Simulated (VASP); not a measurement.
The input files of a VASP run:

**KPOINTS**
```
Automatic mesh
0
Gamma
4 4 4
0 0 0
```

POSCAR:
```
PbTiO3
1.0
  3.9700000000   0.0000000000   0.0000000000
  0.0000000000   3.9700000000   0.0000000000
  0.0000000000   0.0000000000   3.9700000000
Ti Pb O
1 1 3
Cart
  1.9850000000   1.9850000000   1.9850000000
  0.0000000000   0.0000000000   0.0000000000
  1.9850000000   0.0000000000   1.9850000000
  0.0000000000   1.9850000000   1.9850000000
  1.9850000000   1.9850000000   0.0000000000
```

**INCAR**
```
SYSTEM=PbTiO3
PREC=Accurate; ENCUT=400; LREAL=.FALSE.
LASPH=.TRUE.
EDIFF=1E-6; NELM=100; ALGO=Normal
LMAXMIX=4
ISMEAR=-1; SIGMA=0.01
ISIF=2
LWAVE=.FALSE.; LCHARG=.FALSE.
```

POTCAR, in this order: Ti_sv Pb_d O (LDA.64 set). Program: vasp_std.

Task: Write an equivalent input for Quantum ESPRESSO's pw.x.

Result: One equivalent input (not run):
```
&CONTROL
  calculation = 'scf'
  pseudo_dir = './pseudo'
  outdir = './out'
  tprnfor = .true.
  tstress = .true.
/
&SYSTEM
  ibrav = 0
  nat = 5
  ntyp = 3
  ecutwfc = 84
  occupations = 'smearing'
  smearing = 'fermi-dirac'
  degauss = 0.000735
  input_dft = 'pz'
/
&ELECTRONS
  conv_thr = 7.3e-08
  electron_maxstep = 100
/
ATOMIC_SPECIES
  Ti 47.867 Ti.upf
  Pb 207.200 Pb.upf
  O 15.999 O.upf
CELL_PARAMETERS angstrom
     3.9700000    0.0000000    0.0000000
     0.0000000    3.9700000    0.0000000
     0.0000000    0.0000000    3.9700000
ATOMIC_POSITIONS crystal
  Ti   0.5000000  0.5000000  0.5000000
  Pb   0.0000000  0.0000000  0.0000000
  O    0.5000000  0.0000000  0.5000000
  O    0.0000000  0.5000000  0.5000000
  O    0.5000000  0.5000000  0.0000000
K_POINTS automatic
  4 4 4 0 0 0
```
Limits of the translation: the potentials are each code's own (VASP's PAW set, PseudoDojo norm-conserving files in pw.x), so ENCUT and ecutwfc are chosen apart and not converted; conv_thr bounds pw.x's estimated SCF error, while EDIFF bounds the energy change between steps.

The structure is a typed PbTiO3 crystal (Pm-3m). The cell was not relaxed at this level. The run is one of a series of settings (GGA removed, POTCAR Ti_sv Pb_d O (LDA.64 set) against the base run), some of them coarse on purpose.
